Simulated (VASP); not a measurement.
All values below come from PBE GGA, VASP's PBE PAW potentials (set 64) (plane waves; VASP).

VASP input:

**KPOINTS**
```
kpoints
0
gamma
 8 8 5
```

INCAR:
```
! general
SYSTEM   =  MnAs
PREC     =  Accurate
ENCUT    =  400   ! plane-wave cut-off (eV)
LREAL    =  .FALSE.
LASPH    =  .TRUE.

! electronic loop
EDIFF    =  1E-6   ! SCF stop (eV)
NELM     =  100   ! most electronic steps
ALGO     =  Normal   ! blocked Davidson
LMAXMIX  =  4

! smearing
ISMEAR   =  1   ! Methfessel-Paxton
SIGMA    =  0.1   ! width (eV)

! functional
GGA      =  PE   ! PBE

! spin
ISPIN    =  2
MAGMOM   =  2*3.6 2*0.0
NUPDOWN  =  2

! ions
ISIF     =  2   ! forces and stress, cell fixed

! output
LWAVE    =  .FALSE.
LCHARG   =  .FALSE.
LORBIT   =  10
```

### POSCAR
```
MnAs
1
    1.8972000000    -3.2860460000     0.0000000000
    1.8972000000     3.2860460000     0.0000000000
    0.0000000000     0.0000000000     5.8140000000
Mn As
2 2
Direct
  0.0000000000   0.0000000000   0.5000000000
  0.0000000000   0.0000000000   0.0000000000
  0.3333330000   0.6666670000   0.2500000000
  0.6666670000   0.3333330000   0.7500000000
```

POTCAR, in this order: Mn_pv As (PBE.64 set). Program: vasp_std.

Output

File OSZICAR:
```
       N       E                     dE             d eps       ncg     rms          rms(c)
DAV:   1     0.286851895631E+03    0.28685E+03   -0.17492E+04  3528   0.121E+03
DAV:   2    -0.103688489905E+02   -0.29722E+03   -0.28734E+03  3180   0.359E+02
DAV:   3    -0.273868195955E+02   -0.17018E+02   -0.16423E+02  3676   0.913E+01
DAV:   4    -0.277892082694E+02   -0.40239E+00   -0.39991E+00  3422   0.132E+01
DAV:   5    -0.277945705350E+02   -0.53623E-02   -0.53592E-02  3546   0.180E+00    0.262E+01
DAV:   6    -0.355851223164E+02   -0.77906E+01   -0.60942E+01  3272   0.717E+01    0.335E+01
DAV:   7    -0.264656457520E+02    0.91195E+01   -0.53710E+01  3224   0.605E+01    0.646E+00
DAV:   8    -0.264567189290E+02    0.89268E-02   -0.25741E+00  3262   0.959E+00    0.220E+00
DAV:   9    -0.264533889436E+02    0.33300E-02   -0.12666E-01  3384   0.237E+00    0.945E-01
DAV:  10    -0.264544931277E+02   -0.11042E-02   -0.23464E-02  3374   0.931E-01    0.377E-01
DAV:  11    -0.264550707734E+02   -0.57765E-03   -0.44375E-03  3334   0.347E-01    0.196E-01
DAV:  12    -0.264554697318E+02   -0.39896E-03   -0.84262E-04  3328   0.214E-01    0.882E-02
DAV:  13    -0.264555330738E+02   -0.63342E-04   -0.18177E-04  3514   0.844E-02    0.437E-02
DAV:  14    -0.264555668006E+02   -0.33727E-04   -0.55944E-05  3240   0.444E-02    0.213E-02
DAV:  15    -0.264555731350E+02   -0.63344E-05   -0.29302E-05  3300   0.278E-02    0.930E-03
DAV:  16    -0.264555772894E+02   -0.41544E-05   -0.43768E-06  2336   0.124E-02    0.494E-03
DAV:  17    -0.264555783627E+02   -0.10733E-05   -0.22640E-06  1662   0.851E-03    0.238E-03
DAV:  18    -0.264555789573E+02   -0.59460E-06   -0.66557E-07  1642   0.478E-03
   1 F= -.26455579E+02 E0= -.26455692E+02  d E =0.339560E-03  mag=     2.0000
```

**OUTCAR**
```
------------------------ aborting loop because EDIFF is reached ----------------------------------------
  FORCE on cell =-STRESS in cart. coord.  units (eV):
  Direction    XX          YY          ZZ          XY          YZ          ZX
  --------------------------------------------------------------------------------------
  Total       -9.1358930     -9.1358886    -10.5228399      0.0000000     -0.0000000      0.0000000
  in kB     -201.9155691   -201.9154718   -232.5689700      0.0000000     -0.0000000      0.0000000
  external PRESSURE =    -212.1333370 kB  Pullay stress =       0.0000000 kB
  volume of cell :       72.49
      direct lattice vectors                 reciprocal lattice vectors
     1.897200000 -3.286046000  0.000000000     0.263546279 -0.152158552  0.000000000
     1.897200000  3.286046000  0.000000000     0.263546279  0.152158552  0.000000000
     0.000000000  0.000000000  5.814000000     0.000000000  0.000000000  0.171998624
 POSITION                                       TOTAL-FORCE (eV/Angst)
 -----------------------------------------------------------------------------------
      0.00000      0.00000      2.90700        -0.000000     -0.000000      0.000000
      0.00000      0.00000      0.00000         0.000000     -0.000000      0.000000
      1.89720      1.09535      1.45350         0.000000      0.000000      0.000000
      1.89720     -1.09535      4.36050        -0.000000      0.000000      0.000000
 -----------------------------------------------------------------------------------
    total drift:                                0.000000      0.000000      0.000000
  FREE ENERGIE OF THE ION-ELECTRON SYSTEM (eV)
  ---------------------------------------------------
  free  energy   TOTEN  =       -26.4555789573 eV

  energy  without entropy=      -26.4559185174  energy(sigma->0) =      -26.45569214

 total charge

# of ion       s       p       d       tot
------------------------------------------
    1        0.251   6.190   5.108  11.549
    2        0.251   6.190   5.108  11.549
    3        1.213   1.426   0.050   2.690
    4        1.213   1.426   0.050   2.690
--------------------------------------------------
tot          2.930  15.232  10.316  28.478

 magnetization (x)

# of ion       s       p       d       tot
------------------------------------------
    1        0.009  -0.002   1.142   1.149
    2        0.009  -0.002   1.142   1.149
    3       -0.007  -0.087  -0.005  -0.099
    4       -0.007  -0.087  -0.005  -0.099
--------------------------------------------------
tot          0.003  -0.177   2.273   2.100
```
(Selected blocks of OUTCAR.)

The moments were started parallel, and other spin orders were not tried in this run.

The compound is MnAs in the NiAs type structure. The cell was not relaxed at this level. The run is one of a series of settings (NUPDOWN = 2 against the base run), some of them coarse on purpose.
